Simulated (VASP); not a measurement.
Calculation: optB88-vdW, VASP's PBE PAW potentials (set 64) (plane waves; VASP 6.6.1).

Input for VASP

INCAR:
```
AGGAC = 0.0
ALGO = Normal
EDIFF = 1E-6
EDIFFG = -0.01
ENCUT = 520
GGA = BO
IBRION = 2
ISIF = 3
ISMEAR = 0
LASPH = .TRUE.
LCHARG = .FALSE.
LMAXMIX = 6
LREAL = .FALSE.
LUSE_VDW = .TRUE.
LWAVE = .FALSE.
NELM = 100
NSW = 60
PARAM1 = 0.1833333333
PARAM2 = 0.22
PREC = Accurate
SIGMA = 0.05
SYSTEM = EuS
```

POSCAR:
```
EuS
1
    0.0000000000     2.9850000000     2.9850000000
    2.9850000000     0.0000000000     2.9850000000
    2.9850000000     2.9850000000     0.0000000000
Eu S
1 1
Direct
  0.0000000000   0.0000000000   0.0000000000
  0.5000000000   0.5000000000   0.5000000000
```

KPOINTS:
```
Automatic mesh
0
Gamma
7 7 7
0 0 0
```

POTCAR, in this order: Eu_2 S (PBE.64 set). Program: vasp_std.

Output of the run:

File OUTCAR:
```
 ion  position               nearest neighbor table
   1  0.000  0.000  0.000-   2 2.98   2 2.98   2 2.98   2 2.98   2 2.98   2 2.98
   2  0.500  0.500  0.500-   1 2.98   1 2.98   1 2.98   1 2.98   1 2.98   1 2.98
  LATTYP: Found a face centered cubic cell.
 ALAT       =     5.9700000000
 Subroutine PRICEL returns:
 Original cell was already a primitive cell.
 Subroutine GETGRP returns: Found 48 space group operations
The static configuration has the point symmetry O_h .
The dynamic configuration has the point symmetry O_h .
 Subroutine INISYM returns: Found 48 space group operations
 Subroutine IBZKPT returns following result:
 Found     20 irreducible k-points:

 Following reciprocal coordinates:
            Coordinates               Weight
  0.000000  0.000000  0.000000      1.000000
  0.142857  0.000000  0.000000      8.000000
  0.285714  0.000000  0.000000      8.000000
  0.428571  0.000000  0.000000      8.000000
  0.142857  0.142857  0.000000      6.000000
  0.285714  0.142857  0.000000     24.000000
  0.428571  0.142857  0.000000     24.000000
 -0.428571  0.142857  0.000000     24.000000
 -0.285714  0.142857  0.000000     24.000000
 -0.142857  0.142857  0.000000     12.000000
  0.285714  0.285714  0.000000      6.000000
  0.428571  0.285714  0.000000     24.000000
 -0.428571  0.285714  0.000000     24.000000
 -0.285714  0.285714  0.000000     12.000000
  0.428571  0.428571  0.000000      6.000000
 -0.428571  0.428571  0.000000     12.000000
  0.428571  0.285714  0.142857     24.000000
 -0.428571  0.285714  0.142857     48.000000
 -0.428571  0.428571  0.142857     24.000000
 -0.285714  0.428571  0.142857     24.000000
   k-points           NKPTS =     20   k-points in BZ     NKDIM =     20   number of bands    NBANDS=     11
   number of dos      NEDOS =    301   number of ions     NIONS =      2
   total plane-waves  NPLWV =  32768
   dimension x,y,z NGX =    32 NGY =   32 NGZ =   32
   dimension x,y,z NGXF=    64 NGYF=   64 NGZF=   64
   ions per type =               1   1
   PREC   = accura    normal or accurate (medium, high low for compatibility)
   ISTART =      0    job   : 0-new  1-cont  2-samecut
   ICHARG =      2    charge: 1-file 2-atom 10-const
   ISPIN  =      1    spin polarized calculation?
   LNONCOLLINEAR =      F non collinear calculations
   LSORBIT =      F    spin-orbit coupling
   INIWAV =      1    electr: 0-lowe 1-rand  2-diag
   ENCUT  =  520.0 eV  38.22 Ry    6.18 a.u.   7.85  7.85  7.85*2*pi/ulx,y,z
   NELM   =    100;   NELMIN=  2; NELMDL= -5     # of ELM steps
   EDIFF  = 0.1E-05   stopping-criterion for ELM
   LREAL  =      F    real-space projection
   NLSPLINE    = F    spline interpolate recip. space projectors
   LMAXMIX     =    6 max onsite mixed and CHGCAR
   VOSKOWN=      0    Vosko Wilk Nusair interpolation
   EDIFFG = -.1E-01   stopping-criterion for IOM
   NSW    =     60    number of steps for IOM
   NBLOCK =      1;   KBLOCK =     60    inner block; outer block
   IBRION =      2    ionic relax: 0-MD 1-quasi-New 2-CG
   NFREE  =      1    steps in history (QN), initial steepest desc. (CG)
   ISIF   =      3    stress and relaxation
   ISYM   =      2    0-nonsym 1-usesym 2-fastsym
   TEIN   =    0.0    initial temperature
   TEBEG  =    0.0;   TEEND  =   0.0 temperature during run
   SMASS  =  -3.00    Nose mass-parameter (am)
   PSTRESS=    0.0 pullay stress
   NELECT =      14.0000    total number of electrons
   EFERMI =   0.00;   METHOD = LEGACY
   ISMEAR =     0;   SIGMA  =   0.05  broadening in eV -4-tet -1-fermi 0-gaus
   IALGO  =     38    algorithm
   LDIAG  =      T    sub-space diagonalisation (order eigenvalues)
   IMIX   =      4    mixing-type and parameters
     AMIX     =   0.40;   BMIX     =  1.00
     AMIX_MAG =   1.60;   BMIX_MAG =  1.00
...
```

**OSZICAR**
```
       N       E                     dE             d eps       ncg     rms          rms(c)
DAV:   1     0.777410963359E+02    0.77741E+02   -0.59567E+03   456   0.111E+03
DAV:   2    -0.412719767198E+00   -0.78154E+02   -0.73718E+02   658   0.298E+02
DAV:   3    -0.710081802851E+01   -0.66881E+01   -0.64800E+01   738   0.670E+01
DAV:   4    -0.722071476271E+01   -0.11990E+00   -0.11974E+00   706   0.763E+00
DAV:   5    -0.722199809914E+01   -0.12833E-02   -0.12825E-02   722   0.790E-01    0.120E+01
DAV:   6    -0.682714350428E+01    0.39485E+00   -0.12359E+00   696   0.615E+00    0.872E+00
DAV:   7    -0.683503068798E+01   -0.78872E-02   -0.17418E-01   768   0.268E+00    0.378E+00
DAV:   8    -0.683929168968E+01   -0.42610E-02   -0.20162E-02   559   0.106E+00    0.244E-01
DAV:   9    -0.683951676808E+01   -0.22508E-03   -0.12334E-03   722   0.373E-01    0.104E-01
DAV:  10    -0.683974488626E+01   -0.22812E-03   -0.50302E-04   548   0.139E-01    0.853E-02
DAV:  11    -0.683972016385E+01    0.24722E-04   -0.14352E-04   720   0.987E-02    0.969E-03
DAV:  12    -0.683972115614E+01   -0.99229E-06   -0.44665E-06   554   0.164E-02
   1 F= -.68397212E+01 E0= -.68397212E+01  d E =-.683972E+01
       N       E                     dE             d eps       ncg     rms          rms(c)
DAV:   1    -0.720855926010E+01   -0.36884E+00   -0.68380E+00   593   0.257E+01    0.521E+00
DAV:   2    -0.693987865496E+01    0.26868E+00   -0.48076E-01   655   0.432E+00    0.188E+00
DAV:   3    -0.687760908325E+01    0.62270E-01   -0.12340E-01   678   0.302E+00    0.116E+00
DAV:   4    -0.687155377851E+01    0.60553E-02   -0.81001E-03   719   0.116E+00    0.769E-01
DAV:   5    -0.687019146882E+01    0.13623E-02   -0.49331E-03   699   0.812E-01    0.204E-01
DAV:   6    -0.687015113555E+01    0.40333E-04   -0.34591E-04   705   0.138E-01    0.224E-02
DAV:   7    -0.687015240410E+01   -0.12685E-05   -0.58509E-06   714   0.259E-02    0.810E-03
DAV:   8    -0.687015217057E+01    0.23354E-06   -0.40780E-07   349   0.581E-03
   2 F= -.68701522E+01 E0= -.68701522E+01  d E =-.304310E-01
       N       E                     dE             d eps       ncg     rms          rms(c)
DAV:   1    -0.689444112326E+01   -0.24289E-01   -0.40894E-01   619   0.624E+00    0.119E+00
DAV:   2    -0.687842744050E+01    0.16014E-01   -0.28664E-02   660   0.106E+00    0.482E-01
DAV:   3    -0.687461288922E+01    0.38146E-02   -0.76213E-03   684   0.748E-01    0.239E-01
DAV:   4    -0.687424259469E+01    0.37029E-03   -0.53498E-04   719   0.295E-01    0.164E-01
DAV:   5    -0.687417970916E+01    0.62886E-04   -0.24328E-04   699   0.176E-01    0.514E-02
DAV:   6    -0.687417415657E+01    0.55526E-05   -0.22517E-05   702   0.333E-02    0.372E-03
DAV:   7    -0.687417397594E+01    0.18063E-06   -0.26035E-07   328   0.637E-03
   3 F= -.68741740E+01 E0= -.68741740E+01  d E =-.344528E-01
```

### OUTCAR
```
------------------------ aborting loop because EDIFF is reached ----------------------------------------
  FORCE on cell =-STRESS in cart. coord.  units (eV):
  Direction    XX          YY          ZZ          XY          YZ          ZX
  --------------------------------------------------------------------------------------
  Total        0.0013342      0.0013342      0.0013342      0.0000000      0.0000000      0.0000000
  in kB        0.0427095      0.0427095      0.0427095      0.0000000      0.0000000      0.0000000
  external PRESSURE =       0.0427095 kB  Pullay stress =       0.0000000 kB
  volume of cell :       50.05
      direct lattice vectors                 reciprocal lattice vectors
     0.000000000  2.925020628  2.925020628    -0.170938965  0.170938965  0.170938965
     2.925020628  0.000000000  2.925020628     0.170938965 -0.170938965  0.170938965
     2.925020628  2.925020628 -0.000000000     0.170938965  0.170938965 -0.170938965
  FREE ENERGIE OF THE ION-ELECTRON SYSTEM (eV)
  ---------------------------------------------------
  free  energy   TOTEN  =        -6.8741739759 eV

  energy  without entropy=       -6.8741739759  energy(sigma->0) =       -6.87417398

 reached required accuracy - stopping structural energy minimisation
```
(Selected blocks of OUTCAR.)

**CONTCAR**
```
EuS
   1.00000000000000
     0.0000000000000000    2.9250206276633288    2.9250206276633288
     2.9250206276633288    0.0000000000000000    2.9250206276633288
     2.9250206276633288    2.9250206276633288   -0.0000000000000000
  Eu              S
     1     1
Direct
     0.0000000000000000    0.0000000000000000    0.0000000000000000
     0.5000000000000000    0.5000000000000000    0.5000000000000000
```

OUTCAR:
```
 val. band max:        1.9173063556   @ k =   0.0000   0.0000   0.0000

 cond. band min:       3.9711616576   @ k =   0.4286   0.4286   0.0000


 Fermi energy:         2.1456992699

 k-point     1 :       0.0000    0.0000    0.0000
  band No.  band energies     occupation
      1     -14.1422      2.00000
      2     -14.1422      2.00000
      3     -14.1422      2.00000
      4      -9.1735      2.00000
      5       1.9173      2.00000
      6       1.9173      2.00000
      7       1.9173      2.00000
      8       5.9557      0.00000
      9       5.9562      0.00000
     10       5.9562      0.00000
     11       5.9562      0.00000

 k-point     2 :       0.1429    0.0000    0.0000
  band No.  band energies     occupation
      1     -14.2573      2.00000
      2     -14.1485      2.00000
      3     -14.1485      2.00000
      4      -8.9665      2.00000
      5       1.1482      2.00000
      6       1.5679      2.00000
      7       1.5679      2.00000
      8       5.9925      0.00000
      9       6.3222      0.00000
     10       6.3223      0.00000
     11       6.9278      0.00000

 k-point     3 :       0.2857    0.0000    0.0000
  band No.  band energies     occupation
      1     -14.4925      2.00000
      2     -14.1625      2.00000
      3     -14.1625      2.00000
      4      -8.5071      2.00000
      5      -0.0706      2.00000
      6       0.9686      2.00000
      7       0.9686      2.00000
      8       6.3682      0.00000
      9       7.3069      0.00000
     10       7.3069      0.00000
     11       8.5765      0.00000

 k-point     4 :       0.4286    0.0000    0.0000
  band No.  band energies     occupation
      1     -14.6626      2.00000
      2     -14.1737      2.00000
      3     -14.1737      2.00000
      4      -8.1336      2.00000
      5      -0.8521      2.00000
      6       0.5909      2.00000
      7       0.5909      2.00000
      8       7.3051      0.00000
      9       8.6093      0.00000
...
```

The 4f electrons are frozen in the core of the lanthanide potential, so 4f levels, which can set the real gap, and their magnetism are missing. Energy and stress use the plane-wave basis of the starting cell.

The compound is EuS in the rock salt structure. This run relaxes it. Symmetry was kept, so distortions that lower it aren't found.
